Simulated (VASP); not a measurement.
Energy against volume of MnSb (NiAs type). Method: rev-vdW-DF2, VASP's PBE PAW potentials (set 64) (plane waves; VASP 6.6.1). Settings: 520 eV cut-off, 9×9×6 Γ-centred mesh, first-order Methfessel-Paxton smearing of 0.10 eV, potentials Mn_pv Sb.

Shape and ions are relaxed at each volume.

```csv
V (Å³/atom),E (eV/atom)
18.728,-4.29235
19.308,-4.29756
19.887,-4.29889
20.466,-4.29287
```

Task: Fit these four points and predict the energy of the run at 18.149 Å³/atom.

Result: A cubic in V^(−2/3), the third-order Birch-Murnaghan form, passes through the four points with V0 = 19.73 Å³/atom and B0 = 63 GPa, and gives -4.2881 eV/atom there. The run gave -4.2785 eV/atom, +9.6 meV/atom from the fit; all five points give B0 = 55 GPa.

The compound is MnSb in the NiAs type structure. It was relaxed first, which changed the volume by -8 %.
